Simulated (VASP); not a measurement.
# SiH8N2F6 (Fm-3m) in VASP: single point with r2SCAN

Aim: the single point of SiH8N2F6 with r2SCAN.

Program: VASP 6.6.1. These are calculated values, not measurements. Logs are shortened: lines on timing, memory, paths and dates and some standing lists are left out, and cuts for length are marked.

## Step 1: The cell of the first run

It takes space group Fm-3m (No. 225, cubic). Conventional cell: a = 8.625 Å, b = 8.625 Å, c = 8.625 Å, α = 90.00°, β = 90.00°, γ = 90.00°. Si (site symmetry m-3m) has 6 F at 1.69 Å within 2.3 Å. F (site symmetry 4mm) has 1 Si at 1.69 Å and 4 H at 2.22 Å within 2.3 Å. Within 1.4 Å of N (site symmetry -43m) lie 4 H at 1.02 Å. Within 1.4 Å of H (site symmetry 3m) lie 1 N at 1.02 Å.

## Step 2: Single point, r2SCAN

File POSCAR:

```
SiH8N2F6
1.0
    0.0000000000      4.3123005203      4.3123005203
    4.3123005203      0.0000000000      4.3123005203
    4.3123005203      4.3123005203      0.0000000000
Si F N H
1 6 2 8
Direct
    0.0000000000      0.0000000000      0.0000000000
    0.8035692770      0.1964307230      0.1964307230
    0.1964307230      0.8035692770      0.8035692770
    0.1964307230      0.8035692770      0.1964307230
    0.8035692770      0.1964307230      0.8035692770
    0.1964307230      0.1964307230      0.8035692770
    0.8035692770      0.8035692770      0.1964307230
    0.2500000000      0.2500000000      0.2500000000
    0.7500000000      0.7500000000      0.7500000000
    0.1816676290      0.1816676290      0.1816676290
    0.8183323710      0.8183323710      0.8183323710
    0.4549971129      0.1816676290      0.1816676290
    0.5450028871      0.8183323710      0.8183323710
    0.1816676290      0.4549971129      0.1816676290
    0.8183323710      0.5450028871      0.8183323710
    0.1816676290      0.1816676290      0.4549971129
    0.8183323710      0.8183323710      0.5450028871
```

File INCAR.step1:

```
PREC = Accurate
ENCUT = 520
ISMEAR = 0
SIGMA = 0.01
LREAL = Auto
LASPH = T
NELM = 60
NBANDS = 46
GGA = PE
ALGO = Normal
EDIFF = 1E-4
LWAVE = T
LCHARG = F
```

File INCAR.step2:

```
PREC = Accurate
ENCUT = 520
EDIFF = 1E-6
ISMEAR = 0
SIGMA = 0.01
LREAL = Auto
LASPH = T
NELM = 60
ALGO = Normal
ISIF = 2
LWAVE = F
LCHARG = F
METAGGA = R2SCAN
LMIXTAU = T
NBANDS = 46
ISTART = 1
```

File KPOINTS:

```
regular mesh
0
Gamma
  6 6 6
```

Potentials or basis: VASP PAW PBE potentials, release 64 (Si, F, N, H).

The run is started by

```bash
$ cat potpaw_PBE.64/Si/POTCAR potpaw_PBE.64/F/POTCAR potpaw_PBE.64/N/POTCAR potpaw_PBE.64/H/POTCAR > POTCAR
$ cp INCAR.step1 INCAR
$ mpirun -np 1 vasp_std > vasp.out
$ cp INCAR.step2 INCAR
$ mpirun -np 1 vasp_std > vasp.out
```

OUTCAR:

```text
PREC = Accurate
   ENCUT = 520
   EDIFF = 1E-6
   ISMEAR = 0
   LREAL = Auto
   LASPH = T
   NELM = 60
   ISIF = 2
   METAGGA = R2SCAN
   ISTART = 1

 ion  position               nearest neighbor table
   1  0.000  0.000  0.000-   2 1.69   3 1.69   4 1.69   5 1.69   6 1.69   7 1.69
   2  0.804  0.196  0.196-   1 1.69
   3  0.196  0.804  0.804-   1 1.69
   4  0.196  0.804  0.196-   1 1.69
   5  0.804  0.196  0.804-   1 1.69
   6  0.196  0.196  0.804-   1 1.69
   7  0.804  0.804  0.196-   1 1.69
   8  0.250  0.250  0.250-  12 1.02  14 1.02  16 1.02  10 1.02
   9  0.750  0.750  0.750-  13 1.02  15 1.02  17 1.02  11 1.02
  10  0.182  0.182  0.182-   8 1.02
  11  0.818  0.818  0.818-   9 1.02
  12  0.455  0.182  0.182-   8 1.02
  13  0.545  0.818  0.818-   9 1.02
  14  0.182  0.455  0.182-   8 1.02
  15  0.818  0.545  0.818-   9 1.02
  16  0.182  0.182  0.455-   8 1.02
  17  0.818  0.818  0.545-   9 1.02

  LATTYP: Found a face centered cubic cell.
 ALAT       =     8.6246010406

  Lattice vectors:

 A1 = (   0.0000000000,   4.3123005203,   4.3123005203)
 A2 = (   4.3123005203,   0.0000000000,   4.3123005203)
 A3 = (   4.3123005203,   4.3123005203,   0.0000000000)

Analysis of symmetry for initial positions (statically):
=====================================================================
 Subroutine PRICEL returns:
 Original cell was already a primitive cell.

 Routine SETGRP: Setting up the symmetry group for a
 face centered cubic supercell.

 Subroutine GETGRP returns: Found 48 space group operations
 (whereof 48 operations were pure point group operations)
 out of a pool of 48 trial point group operations.

The static configuration has the point symmetry O_h .

Analysis of symmetry for dynamics (positions and initial velocities):
=====================================================================
 Subroutine PRICEL returns:
 Original cell was already a primitive cell.

 Routine SETGRP: Setting up the symmetry group for a
 face centered cubic supercell.

 Subroutine GETGRP returns: Found 48 space group operations
 (whereof 48 operations were pure point group operations)
 out of a pool of 48 trial point group operations.

The dynamic configuration has the point symmetry O_h .

 Subroutine INISYM returns: Found 48 space group operations
 (whereof 48 operations are pure point group operations),
 and found     1 'primitive' translations

----------------------------------------------------------------------------------------

                                     Primitive cell

  volume of cell :     160.3825

  direct lattice vectors                    reciprocal lattice vectors
     0.000000000  4.312300520  4.312300520    -0.115947392  0.115947392  0.115947392
     4.312300520  0.000000000  4.312300520     0.115947392 -0.115947392  0.115947392
     4.312300520  4.312300520  0.000000000     0.115947392  0.115947392 -0.115947392

  length of vectors
     6.098513881  6.098513881  6.098513881     0.200826774  0.200826774  0.200826774

  position of ions in fractional coordinates (direct lattice)
     0.000000000  0.000000000  0.000000000
     0.803569277  0.196430723  0.196430723
     0.196430723  0.803569277  0.803569277
     0.196430723  0.803569277  0.196430723
     0.803569277  0.196430723  0.803569277
     0.196430723  0.196430723  0.803569277
[... 9 lines left out ...]
     0.181667629  0.181667629  0.454997113
     0.818332371  0.818332371  0.545002887

  ion indices of the primitive-cell ions
   primitive index   ion index
                 1           1
                 2           2
                 3           3
                 4           4
                 5           5
                 6           6
[... 9 lines left out ...]
                16          16
                17          17

----------------------------------------------------------------------------------------

 KPOINTS: regular mesh

Automatic generation of k-mesh.
 Grid dimensions read from file:
 generate k-points for:    6    6    6

 Generating k-lattice:

  Cartesian coordinates                     Fractional coordinates (reciprocal lattice)
    -0.019324565  0.019324565  0.019324565     0.166666667  0.000000000  0.000000000
     0.019324565 -0.019324565  0.019324565     0.000000000  0.166666667  0.000000000
     0.019324565  0.019324565 -0.019324565     0.000000000  0.000000000  0.166666667

  Length of vectors
     0.033471129  0.033471129  0.033471129

  Shift w.r.t. Gamma in fractional coordinates (k-lattice)
     0.000000000  0.000000000  0.000000000

 Subroutine IBZKPT returns following result:
 ===========================================

 Found     16 irreducible k-points:

 Following reciprocal coordinates:
            Coordinates               Weight
  0.000000  0.000000  0.000000      1.000000
  0.166667  0.000000  0.000000      8.000000
  0.333333  0.000000  0.000000      8.000000
  0.500000  0.000000  0.000000      4.000000
  0.166667  0.166667  0.000000      6.000000
  0.333333  0.166667  0.000000     24.000000
[... 8 lines left out ...]
 -0.333333  0.333333  0.166667     24.000000
 -0.333333  0.500000  0.166667     12.000000
   k-points           NKPTS =     16   k-points in BZ     NKDIM =     16   number of bands    NBANDS=     46
   number of dos      NEDOS =    301   number of ions     NIONS =     17
   total plane-waves  NPLWV = 110592
   dimension x,y,z NGX =    48 NGY =   48 NGZ =   48
   dimension x,y,z NGXF=    96 NGYF=   96 NGZF=   96
   ions per type =               1   6   2   8
   NGX,Y,Z   is equivalent  to a cutoff of  13.08, 13.08, 13.08 a.u.
   NGXF,Y,Z  is equivalent  to a cutoff of  26.17, 26.17, 26.17 a.u.
 SYSTEM =  unknown system
   PREC   = accura    normal or accurate (medium, high low for compatibility)
   ISTART =      1    job   : 0-new  1-cont  2-samecut
   ICHARG =      0    charge: 1-file 2-atom 10-const
   ISPIN  =      1    spin polarized calculation?
   LNONCOLLINEAR =      F non collinear calculations
   LSORBIT =      F    spin-orbit coupling
   LASPH  =      T    aspherical Exc in radial PAW
   ENCUT  =  520.0 eV  38.22 Ry    6.18 a.u.  11.34 11.34 11.34*2*pi/ulx,y,z
   NELM   =     60;   NELMIN=  2; NELMDL=  0     # of ELM steps
   EDIFF  = 0.1E-05   stopping-criterion for ELM
   LREAL  =      T    real-space projection
   EDIFFG = 0.1E-04   stopping-criterion for IOM
   NSW    =      0    number of steps for IOM
   IBRION =     -1    ionic relax: 0-MD 1-quasi-New 2-CG
   NFREE  =      0    steps in history (QN), initial steepest desc. (CG)
   ISIF   =      2    stress and relaxation
   ISYM   =      2    0-nonsym 1-usesym 2-fastsym
   POTIM  = 0.5000    time-step for ionic-motion
   TEBEG  =    0.0;   TEEND  =   0.0 temperature during run
   PSTRESS=    0.0 pullay stress
   NELECT =      64.0000    total number of electrons
   NUPDOWN=      -1.0000    fix difference up-down
   EMIN   =  10.00;   EMAX   =-10.00  energy-range for DOS
   EFERMI =   0.00;   METHOD = LEGACY
   ISMEAR =     0;   SIGMA  =   0.01  broadening in eV -4-tet -1-fermi 0-gaus
   EFERMI_NEDOS =   21; number of points for ismear=-14 and -15
   IALGO  =     38    algorithm
   IMIX   =      4    mixing-type and parameters
     AMIX     =   0.40;   BMIX     =  1.00
     AMIX_MAG =   1.60;   BMIX_MAG =  1.00
  volume/ion in A,a.u.               =       9.43        63.67
  Fermi-wavevector in a.u.,A,eV,Ry     =   1.205265  2.277620 19.764683  1.452663
  Thomas-Fermi vector in A             =   2.340966
   LORBIT       =      0    0 simple, 1 ext, 2 COOP (PROOUT), +10 PAW based schemes
   METAGGA = R2SCAN    functional components
   LHFCALC =     F    Hartree Fock is set to
   AEXX    =    0.0000 exact exchange contribution
   IVDW    =     0    specifies the selected vdW correction
   LEPSILON=     F    determine dielectric tensor
   LRPA    =     F    only Hartree local field effects (RPA)
 non-spin polarized calculation
 Gauss-broadening in eV      SIGMA  =   0.01
  energy-cutoff  :      520.00
  volume of cell :      160.38
 maximum number of plane-waves:      4338
 NGX is ok and might be reduce to    48
   NGX = 23   NGY = 23   NGZ = 23

 number of electron      63.9999964 magnetization

 Free energy of the ion-electron system (eV)
  ---------------------------------------------------
  ext. energy  EPLUGINS =         0.00000000
  ---------------------------------------------------
  free energy    TOTEN  =      -102.26442306 eV

  energy without entropy =     -102.26442306  energy(sigma->0) =     -102.26442306

 E-fermi :  -3.4295     XC(G=0):  -8.4146

 val. band max:       -3.5762563229   @ k =   0.0000   0.0000   0.0000
 cond. band min:       4.1799375216   @ k =   0.0000   0.0000   0.0000
 fundamental gap:      7.7561938446
 Fermi energy:        -3.4294522109

 k-point     1 :       0.0000    0.0000    0.0000
  band No.  band energies     occupation
      1     -26.5314      2.00000
      2     -25.2435      2.00000
      3     -25.2435      2.00000
      4     -25.2435      2.00000
      5     -24.6995      2.00000
      6     -24.6995      2.00000
[... 36 lines left out ...]
     43       9.6014      0.00000
     44      10.5419      0.00000

 k-point     2 :       0.1667    0.0000    0.0000
  band No.  band energies     occupation
      1     -26.5269      2.00000
      2     -25.2484      2.00000
      3     -25.2429      2.00000
      4     -25.2429      2.00000
      5     -24.7011      2.00000
      6     -24.7011      2.00000
[... 36 lines left out ...]
     43       9.6194      0.00000
     44      10.4794      0.00000

 k-point     3 :       0.3333    0.0000    0.0000
  band No.  band energies     occupation
      1     -26.5178      2.00000
      2     -25.2582      2.00000
      3     -25.2414      2.00000
      4     -25.2414      2.00000
      5     -24.7032      2.00000
      6     -24.7032      2.00000
[... 600 lines left out ...]
     43      10.0036      0.00000
     44      10.0347      0.00000

 k-point    16 :      -0.3333    0.5000    0.1667
  band No.  band energies     occupation
      1     -26.5075      2.00000
      2     -25.2535      2.00000
      3     -25.2490      2.00000
      4     -25.2470      2.00000
      5     -24.7107      2.00000
      6     -24.7006      2.00000
[... 36 lines left out ...]
     43       9.8213      0.00000
     44      10.0607      0.00000
 [bands above 44 left out]

------------------------ aborting loop because EDIFF is reached ----------------------------------------

  FORCE on cell =-STRESS in cart. coord.  units (eV):
  Direction    XX          YY          ZZ          XY          YZ          ZX
  --------------------------------------------------------------------------------------
  -------------------------------------------------------------------------------------
  Total        0.2571748      0.2571748      0.2571748      0.0000000      0.0000000      0.0000000
  in kB        2.5691058      2.5691058      2.5691058      0.0000000      0.0000000      0.0000000
  external PRESSURE =       2.5691058 kB  Pullay stress =       0.0000000 kB

 VOLUME and BASIS-vectors are now :
 -----------------------------------------------------------------------------
  energy-cutoff  :      520.00
  volume of cell :      160.38
      direct lattice vectors                 reciprocal lattice vectors
     0.000000000  4.312300520  4.312300520    -0.115947392  0.115947392  0.115947392
     4.312300520  0.000000000  4.312300520     0.115947392 -0.115947392  0.115947392
     4.312300520  4.312300520  0.000000000     0.115947392  0.115947392 -0.115947392

 POSITION                                       TOTAL-FORCE (eV/Angst)
 -----------------------------------------------------------------------------------
      0.00000      0.00000      0.00000        -0.000000      0.000000     -0.000000
      1.69414      4.31230      4.31230         0.130725      0.000000     -0.000000
      6.93046      4.31230      4.31230        -0.130725      0.000000     -0.000000
      4.31230      1.69414      4.31230        -0.000000      0.130725     -0.000000
      4.31230      6.93046      4.31230        -0.000000     -0.130725     -0.000000
      4.31230      4.31230      1.69414        -0.000000      0.000000      0.130725
[... 9 lines left out ...]
      2.74549      2.74549      1.56681         0.035492      0.035492     -0.035492
      5.87911      5.87911      7.05779        -0.035492     -0.035492      0.035492
 -----------------------------------------------------------------------------------
    total drift:                               -0.000000     -0.000000     -0.000000

  FREE ENERGIE OF THE ION-ELECTRON SYSTEM (eV)
  ---------------------------------------------------
  free  energy   TOTEN  =      -102.2644230592 eV

  energy  without entropy=     -102.2644230592  energy(sigma->0) =     -102.26442306
```

Run time: 20 min. Hardware: 1 thread of Oxide Virtual Turin-like, shared host; peak memory 0.34 GiB.

Results:

```yaml
Free_energy: -102.2644 eV
Pressure: 0.3 GPa
Largest_force: 0.131 eV/Å
Band_gap_on_the_k_mesh: 7.76 eV
```

Forces on the atoms (eV/Å):
```
Si   0.000  0.000  0.000
F    0.131  0.000  0.000
F   -0.131  0.000  0.000
F    0.000  0.131  0.000
F    0.000 -0.131  0.000
F    0.000  0.000  0.131
F    0.000  0.000 -0.131
N    0.000  0.000  0.000
N    0.000  0.000  0.000
H   -0.035 -0.035 -0.035
H    0.035  0.035  0.035
H   -0.035  0.035  0.035
H    0.035 -0.035 -0.035
H    0.035 -0.035  0.035
H   -0.035  0.035 -0.035
H    0.035  0.035 -0.035
H   -0.035 -0.035  0.035
```

Caveat: the PAW data sets were made with another functional, which shifts forces and pressure a little.
